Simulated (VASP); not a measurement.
# MgBe3 (Pm-3m) in VASP: single point with r2SCAN

Aim: the single point of MgBe3 with r2SCAN.

All numbers are computed with VASP 6.6.1; they aren't measurements. Logs are shortened: lines on timing, memory, paths and dates and some standing lists are left out, and cuts for length are marked.

## Step 1: The cell of the first run

It takes space group Pm-3m (No. 221, cubic). The conventional cell has a = 3.563 Å, b = 3.563 Å, c = 3.563 Å, α = 90.00°, β = 90.00°, γ = 90.00°. Mg (site symmetry m-3m) has 12 Be at 2.52 Å within 3.3 Å. Within 3.3 Å of Be (site symmetry 4/mmm) lie 4 Mg at 2.52 Å and 8 Be at 2.52 Å.

## Step 2: Single point, r2SCAN

File POSCAR:

```
MgBe3
1.0
    3.5631560014      0.0000000000      0.0000000000
    0.0000000000      3.5631560014      0.0000000000
    0.0000000000      0.0000000000      3.5631560014
Mg Be
1 3
Direct
    0.0000000000      0.0000000000      0.0000000000
    0.0000000000      0.5000000000      0.5000000000
    0.5000000000      0.0000000000      0.5000000000
    0.5000000000      0.5000000000      0.0000000000
```

File INCAR.step1:

```
SYSTEM = MgBe3
ALGO = Normal ; EDIFF = 1E-5
ENCUT = 660 ; GGA = PE
GGA_COMPAT = .FALSE. ; ISMEAR = -1
LASPH = .TRUE. ; LCHARG = .FALSE.
LREAL = .FALSE. ; LWAVE = .TRUE.
NBANDS = 12 ; NELM = 120
PREC = Accurate ; SIGMA = 0.05
```

File INCAR.step2:

```
SYSTEM = MgBe3
ALGO = Normal ; EDIFF = 1E-6
ENCUT = 660 ; GGA_COMPAT = .FALSE.
ISIF = 2 ; ISMEAR = -1
ISTART = 1 ; LASPH = .TRUE.
LCHARG = .FALSE. ; LMIXTAU = .TRUE.
LREAL = .FALSE. ; LWAVE = .FALSE.
METAGGA = R2SCAN ; NBANDS = 12
NELM = 120 ; PREC = Accurate
SIGMA = 0.05
```

File KPOINTS:

```
k-points
0
G
  7 7 7
  0 0 0
```

Potentials or basis: VASP PAW PBE potentials, release 64 (Mg, Be).

The run is started by

```sh
$ cat potpaw_PBE.64/Mg/POTCAR potpaw_PBE.64/Be/POTCAR > POTCAR
$ cp INCAR.step1 INCAR
$ mpirun -np 1 vasp_std > vasp.out
$ cp INCAR.step2 INCAR
$ mpirun -np 1 vasp_std > vasp.out
```

OUTCAR:

```text
SYSTEM = MgBe3
   EDIFF = 1E-6
   ENCUT = 660
   ISIF = 2
   ISMEAR = -1
   ISTART = 1
   LASPH = .TRUE.
   LREAL = .FALSE.
   METAGGA = R2SCAN
   NELM = 120
   PREC = Accurate

 ion  position               nearest neighbor table
   1  0.000  0.000  0.000-   2 2.52   3 2.52   4 2.52   2 2.52   3 2.52   2 2.52   4 2.52   2 2.52
                             3 2.52   4 2.52   3 2.52   4 2.52
   2  0.000  0.500  0.500-   1 2.52   1 2.52   1 2.52   1 2.52
   3  0.500  0.000  0.500-   1 2.52   1 2.52   1 2.52   1 2.52
   4  0.500  0.500  0.000-   1 2.52   1 2.52   1 2.52   1 2.52

  LATTYP: Found a simple cubic cell.
 ALAT       =     3.5631560014

  Lattice vectors:

 A1 = (   3.5631560014,   0.0000000000,   0.0000000000)
 A2 = (   0.0000000000,   3.5631560014,   0.0000000000)
 A3 = (   0.0000000000,   0.0000000000,   3.5631560014)

Analysis of symmetry for initial positions (statically):
=====================================================================
 Subroutine PRICEL returns:
 Original cell was already a primitive cell.

 Routine SETGRP: Setting up the symmetry group for a
 simple cubic supercell.

 Subroutine GETGRP returns: Found 48 space group operations
 (whereof 48 operations were pure point group operations)
 out of a pool of 48 trial point group operations.

The static configuration has the point symmetry O_h .

Analysis of symmetry for dynamics (positions and initial velocities):
=====================================================================
 Subroutine PRICEL returns:
 Original cell was already a primitive cell.

 Routine SETGRP: Setting up the symmetry group for a
 simple cubic supercell.

 Subroutine GETGRP returns: Found 48 space group operations
 (whereof 48 operations were pure point group operations)
 out of a pool of 48 trial point group operations.

The dynamic configuration has the point symmetry O_h .

 Subroutine INISYM returns: Found 48 space group operations
 (whereof 48 operations are pure point group operations),
 and found     1 'primitive' translations

----------------------------------------------------------------------------------------

                                     Primitive cell

  volume of cell :      45.2381

  direct lattice vectors                    reciprocal lattice vectors
     3.563156001  0.000000000  0.000000000     0.280650075  0.000000000  0.000000000
     0.000000000  3.563156001  0.000000000     0.000000000  0.280650075  0.000000000
     0.000000000  0.000000000  3.563156001     0.000000000  0.000000000  0.280650075

  length of vectors
     3.563156001  3.563156001  3.563156001     0.280650075  0.280650075  0.280650075

  position of ions in fractional coordinates (direct lattice)
     0.000000000  0.000000000  0.000000000
     0.000000000  0.500000000  0.500000000
     0.500000000  0.000000000  0.500000000
     0.500000000  0.500000000  0.000000000

  ion indices of the primitive-cell ions
   primitive index   ion index
                 1           1
                 2           2
                 3           3
                 4           4

----------------------------------------------------------------------------------------

 KPOINTS: k-points

Automatic generation of k-mesh.
 Grid dimensions read from file:
 generate k-points for:    7    7    7

 Generating k-lattice:

  Cartesian coordinates                     Fractional coordinates (reciprocal lattice)
     0.040092868  0.000000000  0.000000000     0.142857143  0.000000000  0.000000000
     0.000000000  0.040092868  0.000000000     0.000000000  0.142857143  0.000000000
     0.000000000  0.000000000  0.040092868     0.000000000  0.000000000  0.142857143

  Length of vectors
     0.040092868  0.040092868  0.040092868

  Shift w.r.t. Gamma in fractional coordinates (k-lattice)
     0.000000000  0.000000000  0.000000000

 Subroutine IBZKPT returns following result:
 ===========================================

 Found     20 irreducible k-points:

 Following reciprocal coordinates:
            Coordinates               Weight
  0.000000  0.000000  0.000000      1.000000
  0.142857  0.000000  0.000000      6.000000
  0.285714  0.000000  0.000000      6.000000
  0.428571  0.000000  0.000000      6.000000
  0.142857  0.142857  0.000000     12.000000
  0.285714  0.142857  0.000000     24.000000
[... 12 lines left out ...]
  0.428571  0.428571  0.285714     24.000000
  0.428571  0.428571  0.428571      8.000000
   k-points           NKPTS =     20   k-points in BZ     NKDIM =     20   number of bands    NBANDS=     12
   number of dos      NEDOS =    301   number of ions     NIONS =      4
   total plane-waves  NPLWV =  27000
   dimension x,y,z NGX =    30 NGY =   30 NGZ =   30
   dimension x,y,z NGXF=    60 NGYF=   60 NGZF=   60
   ions per type =               1   3
   NGX,Y,Z   is equivalent  to a cutoff of  14.00, 14.00, 14.00 a.u.
   NGXF,Y,Z  is equivalent  to a cutoff of  27.99, 27.99, 27.99 a.u.
 SYSTEM =  MgBe3
   PREC   = accura    normal or accurate (medium, high low for compatibility)
   ISTART =      1    job   : 0-new  1-cont  2-samecut
   ICHARG =      0    charge: 1-file 2-atom 10-const
   ISPIN  =      1    spin polarized calculation?
   LNONCOLLINEAR =      F non collinear calculations
   LSORBIT =      F    spin-orbit coupling
   LASPH  =      T    aspherical Exc in radial PAW
   ENCUT  =  660.0 eV  48.51 Ry    6.96 a.u.   7.46  7.46  7.46*2*pi/ulx,y,z
   NELM   =    120;   NELMIN=  2; NELMDL=  0     # of ELM steps
   EDIFF  = 0.1E-05   stopping-criterion for ELM
   LREAL  =      F    real-space projection
[... 7 lines left out ...]
   TEBEG  =    0.0;   TEEND  =   0.0 temperature during run
   PSTRESS=    0.0 pullay stress
   NELECT =       8.0000    total number of electrons
   NUPDOWN=      -1.0000    fix difference up-down
   EMIN   =  10.00;   EMAX   =-10.00  energy-range for DOS
   EFERMI =   0.00;   METHOD = LEGACY
   ISMEAR =    -1;   SIGMA  =   0.05  broadening in eV -4-tet -1-fermi 0-gaus
   EFERMI_NEDOS =   21; number of points for ismear=-14 and -15
   IALGO  =     38    algorithm
   IMIX   =      4    mixing-type and parameters
     AMIX     =   0.40;   BMIX     =  1.00
     AMIX_MAG =   1.60;   BMIX_MAG =  1.00
  volume/ion in A,a.u.               =      11.31        76.32
  Fermi-wavevector in a.u.,A,eV,Ry     =   0.918904  1.736476 11.488541  0.844384
  Thomas-Fermi vector in A             =   2.044038
   LORBIT       =      0    0 simple, 1 ext, 2 COOP (PROOUT), +10 PAW based schemes
   METAGGA = R2SCAN    functional components
   LHFCALC =     F    Hartree Fock is set to
   AEXX    =    0.0000 exact exchange contribution
   IVDW    =     0    specifies the selected vdW correction
   LEPSILON=     F    determine dielectric tensor
   LRPA    =     F    only Hartree local field effects (RPA)
 non-spin polarized calculation
  energy-cutoff  :      660.00
  volume of cell :       45.24
 maximum number of plane-waves:      1763
 NGX is ok and might be reduce to    30
   NGX = 15   NGY = 15   NGZ = 15

 number of electron       8.0000000 magnetization

 Free energy of the ion-electron system (eV)
  ---------------------------------------------------
  ext. energy  EPLUGINS =         0.00000000
  ---------------------------------------------------
  free energy    TOTEN  =       -15.44534167 eV

  energy without entropy =      -15.43365737  energy(sigma->0) =      -15.43949952

 E-fermi :   4.9223     XC(G=0): -10.4876

 val. band max:        4.8969105999   @ k =   0.2857   0.1429   0.0000
 cond. band min:       5.0608908833   @ k =   0.4286   0.4286   0.4286
 fundamental gap:      0.1639802834
 Fermi energy:         4.9223466622

 k-point     1 :       0.0000    0.0000    0.0000
  band No.  band energies     occupation
      1      -5.1685      2.00000
      2       3.7823      2.00000
      3       3.7823      2.00000
      4       3.7823      2.00000
      5       7.0923      0.00000
      6       7.0923      0.00000
      7       9.5801      0.00000
      8      12.8788      0.00000
      9      12.8788      0.00000
     10      12.8788      0.00000
     11      15.8782      0.00000
     12      15.8782      0.00000

 k-point     2 :       0.1429    0.0000    0.0000
  band No.  band energies     occupation
      1      -4.9496      2.00000
      2       2.3243      2.00000
      3       4.0074      2.00000
      4       4.0074      2.00000
      5       7.1180      0.00000
      6       8.0751      0.00000
      7      10.6065      0.00000
      8      11.7802      0.00000
      9      11.7802      0.00000
     10      12.6500      0.00000
     11      15.1459      0.00000
     12      15.1459      0.00000

 k-point     3 :       0.2857    0.0000    0.0000
  band No.  band energies     occupation
      1      -4.2948      2.00000
      2       0.1795      2.00000
      3       4.6697      1.98731
      4       4.6697      1.98731
      5       7.1794      0.00000
      6       8.7608      0.00000
      7       9.6750      0.00000
      8       9.6750      0.00000
      9      12.1866      0.00000
     10      13.5847      0.00000
     11      14.8648      0.00000
     12      15.3093      0.00000
[... 226 lines left out ...]
 k-point    19 :       0.4286    0.4286    0.2857
  band No.  band energies     occupation
      1      -0.5194      2.00000
      2       0.8284      2.00000
      3       0.9400      2.00000
      4       2.0027      2.00000
      5       4.8264      1.74414
      6       5.6867      0.00000
      7       6.5495      0.00000
      8       9.0077      0.00000
      9      16.0960      0.00000
     10      16.6024      0.00000
     11      17.1964      0.00000
     12      17.6544      0.00000

 k-point    20 :       0.4286    0.4286    0.4286
  band No.  band energies     occupation
      1       0.3984      2.00000
      2       1.3880      2.00000
      3       1.5915      2.00000
      4       1.5915      2.00000
      5       4.2998      1.99999
      6       4.2998      1.99999
      7       5.0609      0.11784
      8       7.5161      0.00000
      9      17.9944      0.00000
     10      18.0831      0.00000
     11      18.0831      0.00000
     12      18.6777      0.00000

------------------------ aborting loop because EDIFF is reached ----------------------------------------

  FORCE on cell =-STRESS in cart. coord.  units (eV):
  Direction    XX          YY          ZZ          XY          YZ          ZX
  --------------------------------------------------------------------------------------
  -------------------------------------------------------------------------------------
  Total        0.2063196      0.2063196      0.2063196      0.0000000      0.0000000     -0.0000000
  in kB        7.3071264      7.3071264      7.3071264      0.0000000      0.0000000     -0.0000000
  external PRESSURE =       7.3071264 kB  Pullay stress =       0.0000000 kB

 VOLUME and BASIS-vectors are now :
 -----------------------------------------------------------------------------
  energy-cutoff  :      660.00
  volume of cell :       45.24
      direct lattice vectors                 reciprocal lattice vectors
     3.563156001  0.000000000  0.000000000     0.280650075  0.000000000  0.000000000
     0.000000000  3.563156001  0.000000000     0.000000000  0.280650075  0.000000000
     0.000000000  0.000000000  3.563156001     0.000000000  0.000000000  0.280650075

 POSITION                                       TOTAL-FORCE (eV/Angst)
 -----------------------------------------------------------------------------------
      0.00000      0.00000      0.00000         0.000000      0.000000      0.000000
      0.00000      1.78158      1.78158         0.000000      0.000000      0.000000
      1.78158      0.00000      1.78158         0.000000      0.000000      0.000000
      1.78158      1.78158      0.00000         0.000000      0.000000      0.000000
 -----------------------------------------------------------------------------------
    total drift:                                0.000000      0.000000     -0.000000

  FREE ENERGIE OF THE ION-ELECTRON SYSTEM (eV)
  ---------------------------------------------------
  free  energy   TOTEN  =       -15.4453416726 eV

  energy  without entropy=      -15.4336573663  energy(sigma->0) =      -15.43949952
```

Wall time 61 s (1 thread of Intel Xeon 8481C, shared host); peak memory 0.17 GiB.

What came out:

```yaml
Free_energy: -15.4453 eV
Pressure: 0.7 GPa
Band_gap_on_the_k_mesh: zero (bands 4 and 5 overlap by 1.35 eV)
```

Caveat: the PAW data sets were made with another functional, which shifts forces and pressure a little.

The gap in the log of VASP goes by the Fermi energy; the results here count the filled bands.